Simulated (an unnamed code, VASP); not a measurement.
**ZnO (ZnO, wurtzite, strained to AlN (10-10)) in two plane-wave programs**

One calculation is typed for both programs; each brings its own data sets. How far apart do they land? The cell is generated by rule, not measured, and may not be a known phase. Of the first pair: The structure shown is the start of the unnamed-code relaxation below; VASP solves that cell, so the two are compared at the walk's first step.

Program: the unnamed code. Level of theory: plane waves, with VASP 6.6.1 beside it; PBE. Results are calculated unless marked as measured.

## Step 1: Set-up

Symmetry: Cmc2_1, No. 36, orthorhombic system. The conventional cell has a = 3.112 Å, b = 5.749 Å, c = 4.982 Å, α = 90.00°, β = 90.00°, γ = 90.00°. Nearest to Zn lie 4 O at 1.90 to 2.00 Å. Nearest to O lie 4 Zn at 1.90 to 2.00 Å. Farther neighbours and most contacts between anions are not listed.

## Step 2: unnamed code: relaxation, PBE

The unnamed code runs on its default PAW (the set named soft_2) files.

The two programs are compared at the cell with which this relaxation starts, whose forces are those of its first step.

input.yaml

```yaml
crystal:
  lattice:
    - [3.112, 0.0, 0.0]
    - [0.0, 4.982, 0.0]
    - [0.0, 0.0, 5.7486766303]
  atoms:
    - { symbol: Zn, position: [0.0, 0.0, 0.0] }
    - { symbol: O, position: [0.0, 0.382, 0.0] }
    - { symbol: Zn, position: [0.5, 0.5, 0.1666666667] }
    - { symbol: O, position: [0.5, 0.882, 0.1666666667] }
    - { symbol: Zn, position: [0.5, 0.0, 0.5] }
    - { symbol: O, position: [0.5, 0.382, 0.5] }
    - { symbol: Zn, position: [0.0, 0.5, 0.6666666667] }
    - { symbol: O, position: [0.0, 0.882, 0.6666666667] }
hamiltonian:
  xc: pbe
kpoints:
  mp_grid: { grid: [10, 6, 6] }
scf:
  occupations: { method: fixed }
  convergence: { dr2_threshold: 1.0e-09 }
output:
  eigenvalues: true
relax:
  cell: { fix: [a, b, alpha, beta, gamma] }
  f_tol: 0.01
  max_steps: 40
checkpoint:
  write: pbe.a.run
  compress: false
  write_wavefunctions: false
```

On the command line:

```
> dft run input.yaml --threads 8 --pin off --max-ram 16384MiB --backend cpu --events-out ev --progress --plain --runs-dir out
```

Numbers of over 12 decimals in the logs are rounded to 6 here.

The log of the run:

```text
Warning: relax.cell: scf.convergence.dr2_threshold = 1e-9 eV is looser than the 8e-10 eV advised for a relaxation that steers and ends on the stress (1e-10 eV for each atom of the cell: 8). What an SCF threshold leaves in a stress goes as its square root, and in the free energy as the threshold itself, and one threshold admits the most on a small cell: [figures from the program's tests cut] Set scf.convergence.dr2_threshold to 8e-10 eV or tighter. The threshold is an SCF's pass mark: one that does not reach it within its budget of iterations ends unconverged, or closes short of it on a stop that the run arms, and scf.convergence.dr2_threshold's page says what that costs each kind of run
Engine: dft, aarch64-unknown-linux-gnu
Pseudopotentials: kind: paw
Pseudopotential: Zn, paw, valence charge 12, recommended cutoff 420 eV (normal), Zn.paw
Pseudopotential: O, paw, valence charge 6, recommended cutoff 420 eV (normal), O.paw
Functional definition: PBE
  parameter kappa = 0.804
  parameter beta = 0.066725
  exchange = pbe_x(kappa = kappa, mu = beta*pi^2/3)
  correlation = pbe_c(beta = beta)
Crystal: 8 atoms, lattice volume = 89.127 Å³
Basis set: ecut = 420 eV, 1757 PW (Γ), exchange–correlation on 48×72×80 points (8 copies of the dense FFT grid, shifted against one another)
Bands: 44, of which v1, the nominal top of the filled ones, is band 36 counted from 1 (35 counted from 0)
Symmetry: 8 space group operations
Space group: Cmc21 (ITA 36), of the structure as read, at distance tolerance 4.5e-5 Å
k-points: 96 of 360 (time reversal used)
Non-local potential: Zn, projectors of the file, l = 0: 2, l = 1: 2, l = 2: 3, l = 3: 1
Non-local potential: O, projectors of the file, l = 0: 2, l = 1: 2, l = 2: 1
PAW form: soft (Blöchl's): semilocal exchange-correlation on the pseudo side does not see the compensation charge
PAW one-centre angular grid: Zn, 590 points (default); XC on 64 Gauss nodes
PAW one-centre angular grid: O, 110 points (default); XC on 64 Gauss nodes
Initial density: superposition of atomic densities (neutral atoms: chi_scale 0, normalization atom), corrected by the library's trained network
Initial wavefunctions: pseudopotential atomic-orbital guess
Functional: x = pbe(κ = 0.804, μ = 0.219515), c = pbe(β = 0.066725)
SCF iter   1: F=—  HF=-15546.769762 eV  |F-HF|=—  |Δ(HF+E_count)|=         —  Δρ=1.00e-3  dr2=3.45e-4  ethr=1.77e-3  ⟨swp⟩=5.2  Hψ=14385  notcnv=0  defer=545
preconditioner: auto → Resta (q_TF=auto, 2.633 Å⁻¹)  ε∞=7.5  [insulator: Δε(μ)=0.822 eV  Ē_g=13.105 eV  n_scr=34 (ndim 8)  ℏωp=33.4 eV  f_vac=0.031  ε∞_Penn≈7.5]
SCF iter   2: F=—  HF=-15546.772012 eV  |F-HF|=—  |Δ(HF+E_count)|=   2.25e-3  Δρ=5.14e-4  dr2=8.83e-5  ethr=4.80e-7  ⟨swp⟩=2.7  Hψ=9876  notcnv=0  defer=558
SCF iter   3: F=—  HF=-15546.772380 eV  |F-HF|=—  |Δ(HF+E_count)|=   3.68e-4  Δρ=3.00e-4  dr2=3.85e-5  ethr=1.23e-7  ⟨swp⟩=2.0  Hψ=6994  notcnv=0  defer=508
SCF iter   4: F=—  HF=-15546.772458 eV  |F-HF|=—  |Δ(HF+E_count)|=   7.85e-5  Δρ=1.73e-4  dr2=1.40e-5  ethr=5.35e-8  ⟨swp⟩=2.0  Hψ=7004  notcnv=0  defer=344
SCF iter   5: F=—  HF=-15546.772470 eV  |F-HF|=—  |Δ(HF+E_count)|=   1.15e-5  Δρ=5.50e-5  dr2=2.13e-6  ethr=1.94e-8  ⟨swp⟩=2.0  Hψ=7004  notcnv=0  defer=298
SCF iter   6: F=—  HF=-15546.772473 eV  |F-HF|=—  |Δ(HF+E_count)|=   3.42e-6  Δρ=1.46e-5  dr2=1.58e-7  ethr=2.95e-9  ⟨swp⟩=2.0  Hψ=7030  notcnv=0  defer=292
SCF iter   7: F=—  HF=-15546.772474 eV  |F-HF|=—  |Δ(HF+E_count)|=   1.62e-7  Δρ=2.27e-6  dr2=5.88e-9  ethr=2.19e-10  ⟨swp⟩=2.0  Hψ=7140  notcnv=0  defer=292
SCF iter   8: F=—  HF=-15546.772474 eV  |F-HF|=—  |Δ(HF+E_count)|=   6.62e-9  Δρ=1.23e-6  dr2=1.25e-9  ethr=1.39e-12  ⟨swp⟩=9.8  Hψ=20368  notcnv=0
SCF iter   9: F=-15546.772474 eV  HF=-15546.772474 eV  |F-HF|=2.18e-11  |Δ(HF+E_count)|=  7.62e-10  Δρ=2.95e-7  dr2=4.86e-11  ethr=1.39e-12  ⟨swp⟩=4.0  Hψ=14387  notcnv=0
SCF 1 converged in 9 iterations: F = -15546.772474 eV  dr2 = 4.86e-11
  greatest PAW one-centre occupation: 0.987 electrons in one spin orbital (limit 2), on the Zn atom at site 4 (counted from 0), in its partial waves of l = 2
relax step   1: F+E_penalty+E_count = -15546.77247358 eV  Δ(F+E_penalty+E_count) = +0.000e0 eV  max|allowed force component| = 6.265e-1 eV/Å  Δτ_max = 0.0000 Å  P = +16.816 GPa  Ω = 89.127 Å³  fix = [a, b, alpha, beta, gamma]  reactions: a +20.042, b +22.957 GPa  (9 SCF iters, accepted)
[...]
relax step   7: F+E_penalty+E_count = -15547.06010103 eV  Δ(F+E_penalty+E_count) = +5.236e-4 eV  max|allowed force component| = 5.440e-4 eV/Å  Δτ_max = 0.0011 Å  P = +6.185 GPa  Ω = 93.400 Å³  energy of the carried Pulay correction = -1.072e-3 eV  fix = [a, b, alpha, beta, gamma]  reactions: a +8.975, b +9.552 GPa  (7 SCF iters, accepted)
[...]
relax step   8: F+E_penalty+E_count = -15547.06122519 eV  Δ(F+E_penalty+E_count) = -1.124e-3 eV  max|allowed force component| = 6.247e-4 eV/Å  Δτ_max = 0.0000 Å  P = +6.191 GPa  Ω = 93.400 Å³  fix = [a, b, alpha, beta, gamma]  reactions: a +8.975, b +9.551 GPa  stress off target by 4.66e-2 GPa on what of the cell is left free  SCF on the basis re-selected at this cell (its energy is not comparable with the rows above)  (5 SCF iters)
basis re-selected at this cell: Δ(F+E_penalty+E_count) = -1.124e-3 eV, ΔP = +0.006 GPa vs the last step (what re-selecting the basis moved, of the pressure what is left beyond the Pulay correction that the steps carried, after the strain that the cell walked since its last selection, with what the two solves' SCF thresholds leave and, on support functions, any second-order correction that the steps lacked; it is no m [...]
SCF converged after 5 iterations
Free energy (F): -15547.061225 eV
Harris-Foulkes:  -15547.061225 eV  (|F-HF|=7.40e-10)
Internal energy: -15547.061225 eV  (E = F + TS)
E sigma→0 (E₀):  -15547.061225 eV
Fermi energy:    7.581645 eV
--- Per-component energies (eV) ---
  E_band       = 147.345959
  E_kinetic    = 1224.961412
  E_local      = -7926.364769  (includes V_loc(G=0)·N_el)
  E_nonlocal   = 2670.962827
  E_hartree    = 3258.619096
  E_xc         = -840.485011
  E_vxc        = -580.524217  (∫ρ·V_xc dr)
  E_paw        = -7961.110721  (= ΣΔE_a)
  E_vpaw       = -1758.936039  (= ΣTr[D̂ρ^β])
  E_aug_tail   = 0.008303  (compensation charges beyond the density's cutoff)
  E_ewald      = -5973.652363
  E_smearing   = -0.000000  (= −TS)
  E_closure    = -0.000000  (closes the sum)
  Σ components = -15547.061225   (vs F -15547.061225, Δ=0.00e0)
--- Forces (eV/Å), atoms counted from 1 ---
  atom   1  Zn     0.00000000    -0.00024083     0.00043795
  atom   2  O     -0.00000000     0.00024040     0.00062469
  atom   3  Zn    -0.00000000    -0.00024083    -0.00043795
  atom   4  O     -0.00000000     0.00024040    -0.00062469
  atom   5  Zn    -0.00000000    -0.00024083     0.00043795
  atom   6  O     -0.00000000     0.00024040     0.00062469
  atom   7  Zn    -0.00000000    -0.00024083    -0.00043795
  atom   8  O     -0.00000000     0.00024040    -0.00062469
  max |Σ_I F_I| component: 1.73e-6 eV/Å
--- Stress (GPa, compression-positive) ---
        8.974775      -0.000000      -0.000000
       -0.000000       9.550605       0.000000
       -0.000000       0.000000       0.046629
  P = ⅓ Tr σ = 6.1907 GPa (61.907 kbar)
--- Band table (eV; the first three rows and the last of 96) ---
  k-point 0: bands = [... 32 lower, 6.9370, 7.2242, 7.3180, 7.5816, 8.3012, 12.3477, 13.4557, 14.3023, ... 4 higher]
  k-point 1: bands = [... 32 lower, 6.8013, 6.8406, 7.2610, 7.5326, 8.8239, 12.6518, 12.7734, 14.8688, ... 4 higher]
  k-point 2: bands = [... 32 lower, 6.5818, 6.9695, 7.1040, 7.3925, 9.7262, 11.7609, 13.4135, 15.0926, ... 4 higher]
  k-point 95: bands = [... 32 lower, 6.3885, 6.3885, 6.3885, 6.3885, 13.2089, 13.2089, 13.2089, 13.2089, ... 4 higher]
--- Relaxed structure (6 steps of the walk, 6 accepted, 2 SCFs on fresh bases) ---
  F+E_penalty+E_count = -15547.06122519 eV   max|allowed force component| = 6.247e-4 eV/Å   (the final SCF, on the basis selected at the relaxed cell)
  cell:  # Å, volume = 93.3999 Å³
    - [3.112, 0, 0]
    - [0, 4.982, 0]
    - [0, 0, 6.024251]
  atoms:
    - { symbol: Zn, position: [6.9166956506084855e-19, -0.00834842, -0.00674513] }
    - { symbol: O, position: [1.0979224031767464e-18, 0.390348, -0.010707] }
    - { symbol: Zn, position: [0.5, 0.491652, 0.173412] }
    - { symbol: O, position: [0.5, 0.890348, 0.177374] }
    - { symbol: Zn, position: [0.5, -0.00834842, 0.493255] }
    - { symbol: O, position: [0.5, 0.390348, 0.489293] }
    - { symbol: Zn, position: [-6.916695650608493e-19, 0.491652, 0.673412] }
    - { symbol: O, position: [-1.0979224031767457e-18, 0.890348, 0.677374] }
```

Run time: 89 s. Hardware: 8 threads of Arm Neoverse N1, shared host; peak memory 0.68 GiB.

In the SCF lines HF is the Harris–Foulkes energy and dr2 the Hartree energy of the density residual, in eV; the loop may stop once dr2 is under the threshold and the program's other checks hold. Hψ counts applications of the Hamiltonian.

## Step 3: VASP: single point, PBE, start cell, pair 1

The same cell, functional and mesh now go to VASP, with its own data sets.

Lines of VASP's logs that name or quote its potential files are left out.

INCAR

```
SYSTEM = ZnO
PREC = Accurate
ENCUT = 520
EDIFF = 1E-06
NELM = 120
ISMEAR = 0
SIGMA = 0.01
LREAL = .FALSE.
ALGO = Normal
GGA = PE
NBANDS = 44
LORBIT = 11
LWAVE = .FALSE.
LCHARG = .FALSE.
ISIF = 2
LASPH = .TRUE.
GGA_COMPAT = .FALSE.
EFERMI = MIDGAP
KPAR = 4
```

POSCAR

```
ZnO
1.0
    3.1120000000      0.0000000000      0.0000000000
    0.0000000000      4.9820000000      0.0000000000
    0.0000000000      0.0000000000      5.7486770000
Zn O
4 4
Direct
    1.0000000000      0.0000000000      0.9999999565
    0.5000000000      0.5000000000      0.1666666522
    0.5000000000      0.0000000000      0.4999999565
    1.0000000000      0.5000000000      0.6666666522
    1.0000000000      0.3820000000      0.9999999565
    0.5000000000      0.8820000000      0.1666666522
    0.5000000000      0.3820000000      0.4999999565
    1.0000000000      0.8820000000      0.6666666522
```

KPOINTS

```
Automatic mesh
0
Gamma
10 6 6
0 0 0
```

PAW data sets: Zn and O (PBE family, release 64).

On the command line:

```
> mpirun -np 4 vasp_std
```

The log of the run:

```text
[banner, memory and clock lines left out]
running    4 mpi-ranks, on    1 nodes
 distrk:  each k-point on    1 cores,    4 groups
 distr:  one band on    1 cores,    1 groups

 POSCAR found type information on POSCAR ZnO
 POSCAR found :  2 types and       8 ions
 LDA part: xc-table for (Slater+PW92), standard interpolation
 POSCAR, INCAR and KPOINTS ok, starting setup
 FFT: planning ... GRIDC
 FFT: planning ... GRID_SOFT
 FFT: planning ... GRID
 WAVECAR not read
 entering main loop
       N       E                     dE             d eps       ncg     rms          rms(c)
DAV:   1     0.771855396168E+03    0.77186E+03   -0.35436E+04  8512   0.244E+03
DAV:   2     0.783287074409E+02   -0.69353E+03   -0.66323E+03  8608   0.554E+02
DAV:   3    -0.357671646578E+02   -0.11410E+03   -0.11189E+03  8968   0.208E+02
DAV:   4    -0.415367289331E+02   -0.57696E+01   -0.57316E+01  9916   0.487E+01
DAV:   5    -0.415937636095E+02   -0.57035E-01   -0.56978E-01  9376   0.510E+00    0.232E+01
DAV:   6    -0.346422749616E+02    0.69515E+01   -0.21522E+01 13484   0.709E+01    0.145E+01
DAV:   7    -0.351046184047E+02   -0.46234E+00   -0.62893E+00  8732   0.196E+01    0.848E+00
DAV:   8    -0.351611295079E+02   -0.56511E-01   -0.16636E+00 12084   0.102E+01    0.269E+00
DAV:   9    -0.350176607186E+02    0.14347E+00   -0.42179E-01 13256   0.909E+00    0.521E-01
DAV:  10    -0.350267728534E+02   -0.91121E-02   -0.14347E-01  8704   0.212E+00    0.283E-01
DAV:  11    -0.350261005561E+02    0.67230E-03   -0.51507E-03 10140   0.542E-01    0.689E-02
DAV:  12    -0.350262213021E+02   -0.12075E-03   -0.28893E-04  9244   0.132E-01    0.532E-02
DAV:  13    -0.350262196675E+02    0.16346E-05   -0.43974E-05  9836   0.801E-02    0.242E-02
DAV:  14    -0.350262139854E+02    0.56821E-05   -0.27890E-05  9804   0.366E-02    0.101E-02
DAV:  15    -0.350262124061E+02    0.15793E-05   -0.91941E-06  9624   0.224E-02    0.352E-03
DAV:  16    -0.350262123181E+02    0.87977E-07   -0.12814E-06  4564   0.975E-03
   1 F= -.35026212E+02 E0= -.35026212E+02  d E =0.000000E+00
```

(Part 1 of 2 ends here.)

[Lines on the potential files, build, host, timing and source positions are cut from VASP's logs without a mark.]

[Logs are printed without paths, hosts, clocks, repeated set-up lines and the standing remarks that a program may print on its own settings, such as how far it seeks lower states.]

[Hosts, paths, dates, database ids (printed as entryN), source tags and the programs' standing remarks are cut or masked in the printed files.]

[VASP runs that did not converge can be left out without a line of their own.]
